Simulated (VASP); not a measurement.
# BaB6 (Fm-3m) in VASP: notebook

The runs below take BaB6 through single point, with PBE.

Program: VASP 6.6.1. These are calculated values, not measurements. Logs are shortened: lines on timing, memory, paths and dates and some standing lists are left out, and cuts for length are marked.

## (1) The cell of the first run

The structure is cubic, space group Fm-3m (No. 225). Conventional cell: a = 8.416 Å, b = 8.416 Å, c = 8.416 Å, α = 90.00°, β = 90.00°, γ = 90.00°. Ba (site symmetry m-3m) has 6 B at 2.99 Å within 3.9 Å. Within 2.3 Å of B (site symmetry 4mm) lie 4 B at 1.73 Å.

The cell was generated, and may not be a known phase.

## (2) Single point, PBE

The input, INCAR:

```
SYSTEM = BaB6
PREC = Accurate
ENCUT = 500
EDIFF = 1E-6
ISMEAR = 0
SIGMA = 0.1
LREAL = .False.
LASPH = .True.
NELM = 120
ALGO = Normal
ISIF = 2
LWAVE = .False.
LCHARG = .True.
GGA = PE
LELF = .True.
LVHAR = .True.
NBANDS = 23
GGA_COMPAT = .False.
```

The input, KPOINTS:

```
regular mesh
0
Gamma
  8 8 8
  0 0 0
```

The input, POSCAR:

```
BaB6
1.0
    0.0000000000      4.2079355177      4.2079355177
    4.2079355177      0.0000000000      4.2079355177
    4.2079355177      4.2079355177      0.0000000000
Ba B
1 6
Direct
    0.5000000000      0.5000000000      0.5000000000
    0.8549080956      0.1450919044      0.1450919044
    0.1450919044      0.8549080956      0.8549080956
    0.1450919044      0.8549080956      0.1450919044
    0.8549080956      0.1450919044      0.8549080956
    0.1450919044      0.1450919044      0.8549080956
    0.8549080956      0.8549080956      0.1450919044
```

Potentials or basis: VASP PAW PBE potentials, release 64 (Ba_sv, B).

On the command line:

```
$ cat potpaw_PBE.64/Ba_sv/POTCAR potpaw_PBE.64/B/POTCAR > POTCAR
$ mpirun -np 1 vasp_std > vasp.out
```

OUTCAR:

```text
SYSTEM = BaB6
   PREC = Accurate
   ENCUT = 500
   EDIFF = 1E-6
   ISMEAR = 0
   LREAL = .False.
   LASPH = .True.
   NELM = 120
   ISIF = 2
   GGA = PE

 ion  position               nearest neighbor table
   1  0.500  0.500  0.500-   2 2.99   3 2.99   4 2.99   5 2.99   6 2.99   7 2.99
   2  0.855  0.145  0.145-   4 1.73   5 1.73   6 1.73   7 1.73   1 2.99
   3  0.145  0.855  0.855-   4 1.73   5 1.73   6 1.73   7 1.73   1 2.99
   4  0.145  0.855  0.145-   2 1.73   3 1.73   6 1.73   7 1.73   1 2.99
   5  0.855  0.145  0.855-   2 1.73   3 1.73   6 1.73   7 1.73   1 2.99
   6  0.145  0.145  0.855-   2 1.73   3 1.73   4 1.73   5 1.73   1 2.99
   7  0.855  0.855  0.145-   2 1.73   3 1.73   4 1.73   5 1.73   1 2.99

  LATTYP: Found a face centered cubic cell.
 ALAT       =     8.4158710354

  Lattice vectors:

 A1 = (   0.0000000000,   4.2079355177,   4.2079355177)
 A2 = (   4.2079355177,   0.0000000000,   4.2079355177)
 A3 = (   4.2079355177,   4.2079355177,   0.0000000000)

Analysis of symmetry for initial positions (statically):
=====================================================================
 Subroutine PRICEL returns:
 Original cell was already a primitive cell.

 Routine SETGRP: Setting up the symmetry group for a
 face centered cubic supercell.

 Subroutine GETGRP returns: Found 48 space group operations
 (whereof 48 operations were pure point group operations)
 out of a pool of 48 trial point group operations.

The static configuration has the point symmetry O_h .

Analysis of symmetry for dynamics (positions and initial velocities):
=====================================================================
 Subroutine PRICEL returns:
 Original cell was already a primitive cell.

 Routine SETGRP: Setting up the symmetry group for a
 face centered cubic supercell.

 Subroutine GETGRP returns: Found 48 space group operations
 (whereof 48 operations were pure point group operations)
 out of a pool of 48 trial point group operations.

The dynamic configuration has the point symmetry O_h .

 Subroutine INISYM returns: Found 48 space group operations
 (whereof 48 operations are pure point group operations),
 and found     1 'primitive' translations

----------------------------------------------------------------------------------------

                                     Primitive cell

  volume of cell :     149.0175

  direct lattice vectors                    reciprocal lattice vectors
     0.000000000  4.207935518  4.207935518    -0.118823114  0.118823114  0.118823114
     4.207935518  0.000000000  4.207935518     0.118823114 -0.118823114  0.118823114
     4.207935518  4.207935518  0.000000000     0.118823114  0.118823114 -0.118823114

  length of vectors
     5.950919479  5.950919479  5.950919479     0.205807670  0.205807670  0.205807670

  position of ions in fractional coordinates (direct lattice)
     0.500000000  0.500000000  0.500000000
     0.854908096  0.145091904  0.145091904
     0.145091904  0.854908096  0.854908096
     0.145091904  0.854908096  0.145091904
     0.854908096  0.145091904  0.854908096
     0.145091904  0.145091904  0.854908096
     0.854908096  0.854908096  0.145091904

  ion indices of the primitive-cell ions
   primitive index   ion index
                 1           1
                 2           2
                 3           3
                 4           4
                 5           5
                 6           6
                 7           7

----------------------------------------------------------------------------------------

 KPOINTS: regular mesh

Automatic generation of k-mesh.
 Grid dimensions read from file:
 generate k-points for:    8    8    8

 Generating k-lattice:

  Cartesian coordinates                     Fractional coordinates (reciprocal lattice)
    -0.014852889  0.014852889  0.014852889     0.125000000  0.000000000  0.000000000
     0.014852889 -0.014852889  0.014852889     0.000000000  0.125000000  0.000000000
     0.014852889  0.014852889 -0.014852889     0.000000000  0.000000000  0.125000000

  Length of vectors
     0.025725959  0.025725959  0.025725959

  Shift w.r.t. Gamma in fractional coordinates (k-lattice)
     0.000000000  0.000000000  0.000000000

 Subroutine IBZKPT returns following result:
 ===========================================

 Found     29 irreducible k-points:

 Following reciprocal coordinates:
            Coordinates               Weight
  0.000000  0.000000  0.000000      1.000000
  0.125000  0.000000  0.000000      8.000000
  0.250000  0.000000  0.000000      8.000000
  0.375000  0.000000  0.000000      8.000000
  0.500000  0.000000  0.000000      4.000000
  0.125000  0.125000  0.000000      6.000000
[... 16 lines left out ...]
  0.500000  0.250000  0.125000     48.000000
 -0.375000  0.250000  0.125000     24.000000
 [... further k-points ...]
   k-points           NKPTS =     29   k-points in BZ     NKDIM =     29   number of bands    NBANDS=     23
   number of dos      NEDOS =    301   number of ions     NIONS =      7
   total plane-waves  NPLWV = 110592
   dimension x,y,z NGX =    48 NGY =   48 NGZ =   48
   dimension x,y,z NGXF=    96 NGYF=   96 NGZF=   96
   ions per type =               1   6
   NGX,Y,Z   is equivalent  to a cutoff of  13.41, 13.41, 13.41 a.u.
   NGXF,Y,Z  is equivalent  to a cutoff of  26.82, 26.82, 26.82 a.u.
 SYSTEM =  BaB6
   PREC   = accura    normal or accurate (medium, high low for compatibility)
   ISTART =      0    job   : 0-new  1-cont  2-samecut
   ICHARG =      2    charge: 1-file 2-atom 10-const
   ISPIN  =      1    spin polarized calculation?
   LNONCOLLINEAR =      F non collinear calculations
   LSORBIT =      F    spin-orbit coupling
   LASPH  =      T    aspherical Exc in radial PAW
   ENCUT  =  500.0 eV  36.75 Ry    6.06 a.u.  10.85 10.85 10.85*2*pi/ulx,y,z
   NELM   =    120;   NELMIN=  2; NELMDL= -5     # of ELM steps
   EDIFF  = 0.1E-05   stopping-criterion for ELM
   LREAL  =      F    real-space projection
   EDIFFG = 0.1E-04   stopping-criterion for IOM
   NSW    =      0    number of steps for IOM
   IBRION =     -1    ionic relax: 0-MD 1-quasi-New 2-CG
   NFREE  =      0    steps in history (QN), initial steepest desc. (CG)
   ISIF   =      2    stress and relaxation
   ISYM   =      2    0-nonsym 1-usesym 2-fastsym
   POTIM  = 0.5000    time-step for ionic-motion
   TEBEG  =    0.0;   TEEND  =   0.0 temperature during run
   PSTRESS=    0.0 pullay stress
   NELECT =      28.0000    total number of electrons
   NUPDOWN=      -1.0000    fix difference up-down
   EMIN   =  10.00;   EMAX   =-10.00  energy-range for DOS
   EFERMI =   0.00;   METHOD = LEGACY
   ISMEAR =     0;   SIGMA  =   0.10  broadening in eV -4-tet -1-fermi 0-gaus
   EFERMI_NEDOS =   21; number of points for ismear=-14 and -15
   IALGO  =     38    algorithm
   IMIX   =      4    mixing-type and parameters
     AMIX     =   0.40;   BMIX     =  1.00
     AMIX_MAG =   1.60;   BMIX_MAG =  1.00
  volume/ion in A,a.u.               =      21.29       143.66
  Fermi-wavevector in a.u.,A,eV,Ry     =   0.937667  1.771933 11.962495  0.879219
  Thomas-Fermi vector in A             =   2.064801
   LORBIT       =      0    0 simple, 1 ext, 2 COOP (PROOUT), +10 PAW based schemes
   GGA     = PE    functional components
   LHFCALC =     F    Hartree Fock is set to
   AEXX    =    0.0000 exact exchange contribution
   IVDW    =     0    specifies the selected vdW correction
   LEPSILON=     F    determine dielectric tensor
   LRPA    =     F    only Hartree local field effects (RPA)
 non-spin polarized calculation
 Gauss-broadening in eV      SIGMA  =   0.10
  energy-cutoff  :      500.00
  volume of cell :      149.02
 maximum number of plane-waves:      3828
 NGX is ok and might be reduce to    48
   NGX = 21   NGY = 21   NGZ = 21

 number of electron      27.9999999 magnetization

 Free energy of the ion-electron system (eV)
  ---------------------------------------------------
  ext. energy  EPLUGINS =         0.00000000
  ---------------------------------------------------
  free energy    TOTEN  =       -33.98326296 eV

  energy without entropy =      -33.97588183  energy(sigma->0) =      -33.97957240

 E-fermi :   0.2637     XC(G=0):  -7.5876

 val. band max:        0.2419046962   @ k =   0.5000   0.0000   0.0000
 cond. band min:       0.3278768444   @ k =  -0.3750   0.1250   0.0000
 fundamental gap:      0.0859721482
 Fermi energy:         0.2637303852

 k-point     1 :       0.0000    0.0000    0.0000
  band No.  band energies     occupation
      1     -27.1431      2.00000
      2     -14.3057      2.00000
      3     -12.4014      2.00000
      4     -12.4014      2.00000
      5     -12.4014      2.00000
      6      -6.5539      2.00000
[... 15 lines left out ...]
     22       6.0638      0.00000
     23       6.0638      0.00000

 k-point     2 :       0.1250    0.0000    0.0000
  band No.  band energies     occupation
      1     -27.1430      2.00000
      2     -14.3069      2.00000
      3     -12.4015      2.00000
      4     -12.4015      2.00000
      5     -12.4011      2.00000
      6      -6.6055      2.00000
[... 15 lines left out ...]
     22       6.2992      0.00000
     23       6.2992      0.00000

 k-point     3 :       0.2500    0.0000    0.0000
  band No.  band energies     occupation
      1     -27.1427      2.00000
      2     -14.3098      2.00000
      3     -12.4017      2.00000
      4     -12.4017      2.00000
      5     -12.4004      2.00000
      6      -6.7191      2.00000
[... 15 lines left out ...]
     22       6.7164      0.00000
     23       6.7177      0.00000
[... 495 lines left out ...]
 k-point    23 :       0.5000    0.2500    0.1250
  band No.  band energies     occupation
      1     -27.1423      2.00000
      2     -14.3060      2.00000
      3     -12.4177      2.00000
      4     -12.4099      2.00000
      5     -12.4013      2.00000
      6      -6.7859      2.00000
[... 15 lines left out ...]
     22       5.8403      0.00000
     23       6.5942      0.00000

 k-point    24 :      -0.3750    0.2500    0.1250
  band No.  band energies     occupation
      1     -27.1422      2.00000
      2     -14.3056      2.00000
      3     -12.4167      2.00000
      4     -12.4157      2.00000
      5     -12.4005      2.00000
      6      -6.7918      2.00000
[... 15 lines left out ...]
     22       5.8670      0.00000
     23       6.4194      0.00000

 [... further k-points ...]
[... 5 lines left out ...]
  --------------------------------------------------------------------------------------
  -------------------------------------------------------------------------------------
  Total        0.1104697      0.1104697      0.1104697     -0.0000000     -0.0000000      0.0000000
  in kB        1.1877270      1.1877270      1.1877270     -0.0000000     -0.0000000      0.0000000
  external PRESSURE =       1.1877270 kB  Pullay stress =       0.0000000 kB

 VOLUME and BASIS-vectors are now :
 -----------------------------------------------------------------------------
  energy-cutoff  :      500.00
  volume of cell :      149.02
      direct lattice vectors                 reciprocal lattice vectors
     0.000000000  4.207935518  4.207935518    -0.118823114  0.118823114  0.118823114
     4.207935518  0.000000000  4.207935518     0.118823114 -0.118823114  0.118823114
     4.207935518  4.207935518  0.000000000     0.118823114  0.118823114 -0.118823114

 POSITION                                       TOTAL-FORCE (eV/Angst)
 -----------------------------------------------------------------------------------
      4.20794      4.20794      4.20794        -0.000000     -0.000000      0.000000
      1.22107      4.20794      4.20794        -0.010225     -0.000000      0.000000
      7.19480      4.20794      4.20794         0.010225     -0.000000      0.000000
      4.20794      1.22107      4.20794        -0.000000     -0.010225      0.000000
      4.20794      7.19480      4.20794        -0.000000      0.010225      0.000000
      4.20794      4.20794      1.22107        -0.000000     -0.000000     -0.010225
      4.20794      4.20794      7.19480        -0.000000     -0.000000      0.010225
 -----------------------------------------------------------------------------------
    total drift:                               -0.000000      0.000000     -0.000000

  FREE ENERGIE OF THE ION-ELECTRON SYSTEM (eV)
  ---------------------------------------------------
  free  energy   TOTEN  =       -33.9832629580 eV

  energy  without entropy=      -33.9758818348  energy(sigma->0) =      -33.97957240
```

Run time: 2.3 min. Hardware: 1 thread of Intel Xeon 8481C, shared host; peak memory 0.36 GiB.

Results:

| Property | Result |
| --- | --- |
| Free energy | -33.9833 eV |
| Pressure | 0.1 GPa |
| Largest force | 0.010 eV/Å |
| Band gap on the k mesh | zero (filled and empty bands touch) |

Forces in eV/Å, atoms in the order of the input:
```
Ba   0.000  0.000  0.000
B   -0.010  0.000  0.000
B    0.010  0.000  0.000
B    0.000 -0.010  0.000
B    0.000  0.010  0.000
B    0.000  0.000 -0.010
B    0.000  0.000  0.010
```

Levels at points of the mesh, in eV from the Fermi level:
```csv
k point,band 11,band 12,band 13,band 14,band 15,band 16,band 17,band 18
"(0.00, 0.00, 0.00)",-2.21,-2.21,-1.30,-1.30,1.64,1.64,1.64,4.36
"(0.50, 0.00, 0.00)",-1.89,-1.82,-0.04,-0.02,-0.02,0.24,0.24,2.93
"(0.50, 0.50, 0.00)",-1.67,-1.67,-1.28,-1.04,1.32,1.49,1.49,4.07
```

Caveat: spin-orbit coupling is left out, which moves the levels of the heavy elements.

(Continued in part 2 of 2.)

The gap in the log of VASP goes by the Fermi energy; the results here count the filled bands.